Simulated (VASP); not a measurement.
All values below come from PBE GGA, VASP's PBE PAW potentials (set 64) (plane waves; VASP).

VASP input:

**POSCAR**
```
SrSe
1
    0.0000000000     3.1268586946     3.1268586946
    3.1268586946     0.0000000000     3.1268586946
    3.1268586946     3.1268586946     0.0000000000
Sr Se
1 1
Direct
  0.0000000000   0.0000000000   0.0000000000
  0.5000000000   0.5000000000   0.5000000000
```

**KPOINTS**
```
Automatic mesh
0
gamma
8 8 8
```

**INCAR**
```
ALGO  =  Normal
EDIFF  =  1E-7
EDIFFG  =  -0.01
ENCUT  =  480
GGA  =  PE
IBRION  =  2
ISIF  =  3
ISMEAR  =  0
LASPH  =  .TRUE.
LCHARG  =  .FALSE.
LMAXMIX  =  4
LREAL  =  .FALSE.
LWAVE  =  .FALSE.
NELM  =  100
NSW  =  40
PREC  =  Accurate
PSTRESS  =  10
SIGMA  =  0.05
SYSTEM  =  SrSe
```

POTCAR, in this order: Sr_sv Se (PBE.64 set). Program: vasp_std.

Output

File OSZICAR:
```
       N       E                     dE             d eps       ncg     rms          rms(c)
DAV:   1     0.697380250694E+02    0.69738E+02   -0.71601E+03   696   0.112E+03
DAV:   2    -0.507237842607E+01   -0.74810E+02   -0.69124E+02   900   0.204E+02
DAV:   3    -0.928743538329E+01   -0.42151E+01   -0.41837E+01   944   0.447E+01
DAV:   4    -0.949992617205E+01   -0.21249E+00   -0.21232E+00  1084   0.871E+00
DAV:   5    -0.950164177378E+01   -0.17156E-02   -0.17155E-02   936   0.898E-01    0.156E+01
DAV:   6    -0.926675056654E+01    0.23489E+00   -0.47739E-01   824   0.370E+00    0.996E+00
DAV:   7    -0.927041041085E+01   -0.36598E-02   -0.33491E-01   988   0.364E+00    0.188E+00
DAV:   8    -0.926717072486E+01    0.32397E-02   -0.49911E-02   860   0.118E+00    0.412E-01
DAV:   9    -0.926738995779E+01   -0.21923E-03   -0.16402E-03   880   0.310E-01    0.147E-01
DAV:  10    -0.926774594803E+01   -0.35599E-03   -0.31913E-04   808   0.132E-01    0.194E-02
DAV:  11    -0.926777123726E+01   -0.25289E-04   -0.34715E-05   984   0.377E-02    0.267E-02
DAV:  12    -0.926777376547E+01   -0.25282E-05   -0.52089E-06   880   0.150E-02    0.807E-03
DAV:  13    -0.926777384561E+01   -0.80140E-07   -0.45221E-07   900   0.435E-03
   1 F= -.88861424E+01 E0= -.88861424E+01  d E =-.888614E+01
```

**OUTCAR**
```
------------------------ aborting loop because EDIFF is reached ----------------------------------------
  FORCE on cell =-STRESS in cart. coord.  units (eV):
  Direction    XX          YY          ZZ          XY          YZ          ZX
  --------------------------------------------------------------------------------------
  Total        0.3805557      0.3805557      0.3805557      0.0000000     -0.0000000      0.0000000
  in kB        9.9718107      9.9718107      9.9718107      0.0000000     -0.0000000      0.0000000
  external PRESSURE =      -0.0281893 kB  Pullay stress =      10.0000000 kB
  volume of cell :       61.14
      direct lattice vectors                 reciprocal lattice vectors
     0.000000000  3.126858695  3.126858695    -0.159904891  0.159904891  0.159904891
     3.126858695  0.000000000  3.126858695     0.159904891 -0.159904891  0.159904891
     3.126858695  3.126858695  0.000000000     0.159904891  0.159904891 -0.159904891
 POSITION                                       TOTAL-FORCE (eV/Angst)
 -----------------------------------------------------------------------------------
      0.00000      0.00000      0.00000         0.000000      0.000000     -0.000000
      3.12686      3.12686      3.12686         0.000000     -0.000000      0.000000
 -----------------------------------------------------------------------------------
    total drift:                                0.000000     -0.000000     -0.000000
  FREE ENERGIE OF THE ION-ELECTRON SYSTEM (eV)
  ---------------------------------------------------
  free  energy   TOTEN  =        -9.2677738456 eV

  energy  without entropy=       -9.2677738456  energy(sigma->0) =       -9.26777385
  enthalpy is  TOTEN    =        -8.8861423759 eV   P V=        0.3816314698

 reached required accuracy - stopping structural energy minimisation
```
(Selected blocks of OUTCAR.)

**OUTCAR**
```
 val. band max:        1.6103953495   @ k =   0.0000   0.0000   0.0000

 cond. band min:       3.7962627893   @ k =   0.5000   0.5000   0.0000


 Fermi energy:         1.8641409284

 k-point     1 :       0.0000    0.0000    0.0000
  band No.  band energies     occupation
      1     -32.3656      2.00000
      2     -14.3409      2.00000
      3     -14.3409      2.00000
      4     -14.3409      2.00000
      5      -9.6655      2.00000
      6       1.6104      2.00000
      7       1.6104      2.00000
      8       1.6104      2.00000
      9       4.5729      0.00000
     10       5.6080      0.00000
     11       5.6080      0.00000
     12       5.6080      0.00000

 k-point     2 :       0.1250    0.0000    0.0000
  band No.  band energies     occupation
      1     -32.3640      2.00000
      2     -14.3845      2.00000
      3     -14.3430      2.00000
      4     -14.3430      2.00000
      5      -9.5714      2.00000
      6       0.9840      2.00000
      7       1.3965      2.00000
      8       1.3965      2.00000
      9       5.1409      0.00000
     10       5.8100      0.00000
     11       5.8428      0.00000
     12       5.8428      0.00000

 k-point     3 :       0.2500    0.0000    0.0000
  band No.  band energies     occupation
      1     -32.3601      2.00000
      2     -14.4848      2.00000
      3     -14.3480      2.00000
      4     -14.3480      2.00000
      5      -9.3430      2.00000
      6      -0.0276      2.00000
      7       0.9748      2.00000
      8       0.9748      2.00000
      9       5.4801      0.00000
     10       6.4671      0.00000
     11       6.4671      0.00000
     12       7.0155      0.00000

 k-point     4 :       0.3750    0.0000    0.0000
  band No.  band energies     occupation
      1     -32.3563      2.00000
      2     -14.5792      2.00000
      3     -14.3530      2.00000
      4     -14.3530      2.00000
      5      -9.1104      2.00000
      6      -0.7813      2.00000
...
```

The compound is SrSe in the rock salt structure. It was relaxed first under an external pressure of 1 GPa.
